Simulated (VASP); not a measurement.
A convergence study with VASP on K₂S (antifluorite): a few settings are varied, all else stays as given below, so the limit is that of these other settings. The cell's lengths are 1 % over those of the tabulated start and one atom is moved, so it is off equilibrium.

```yaml
crystal:
  lattice:
    - [0.00000, 3.74205, 3.74205]
    - [3.74205, 0.00000, 3.74205]
    - [3.74205, 3.74205, 0.00000]
  atoms:
    - { symbol: K, position: [0.25000, 0.25000, 0.25000] }
    - { symbol: K, position: [0.75000, 0.75000, 0.75000] }
    - { symbol: S, position: [0.99190, 0.00810, 0.00810] }
```

These are PBE GGA, VASP's PBE PAW potentials (set 64) (plane waves; VASP) values and carry that method's errors. The last row used: LREAL = Auto, 600 eV cut-off, 4×4×4 Γ-centred mesh, Gaussian smearing of 0.050 eV, potentials K_sv S.

Gaps are read on the run's mesh, which can miss a band edge.

```csv
setting,E (eV/atom),pressure (GPa),gap on the mesh (eV),plane waves
"ENCUT = 300, LREAL = .FALSE., PREC = Normal",-3.1386,-0.32,2.299,1245
"ENCUT = 400, LREAL = .FALSE., PREC = Normal",-3.1389,-0.09,2.298,1924
"ENCUT = 500, LREAL = .FALSE., PREC = Normal",-3.1389,-0.11,2.297,2698
"ENCUT = 600, LREAL = .FALSE., PREC = Normal",-3.1391,-0.08,2.298,3512
"ENCUT = 500, LREAL = .FALSE., PREC = Accurate",-3.1389,-0.11,2.297,2698
"ENCUT = 600, LREAL = .FALSE., PREC = Accurate",-3.1391,-0.08,2.298,3512
"ENCUT = 300, LREAL = Auto, PREC = Normal",-3.1388,-0.31,2.299,1245
"ENCUT = 400, LREAL = Auto, PREC = Normal",-3.1385,-0.09,2.298,1924
"ENCUT = 500, LREAL = Auto, PREC = Normal",-3.1389,-0.14,2.297,2698
"ENCUT = 600, LREAL = Auto, PREC = Normal",-3.1392,-0.13,2.298,3512
"ENCUT = 300, LREAL = Auto, PREC = Accurate",-3.1388,-0.32,2.299,1245
"ENCUT = 400, LREAL = Auto, PREC = Accurate",-3.1392,-0.09,2.298,1924
"ENCUT = 500, LREAL = Auto, PREC = Accurate",-3.1391,-0.11,2.298,2698
"ENCUT = 600, LREAL = Auto, PREC = Accurate",-3.1393,-0.08,2.298,3512
```

Left out are rungs that failed or repeat a setting and relaxations that didn't move; long series are thinned to 24 rows.

The compound is K2S in the antifluorite structure. The cell was not relaxed at this level, it is distorted from the ideal structure.
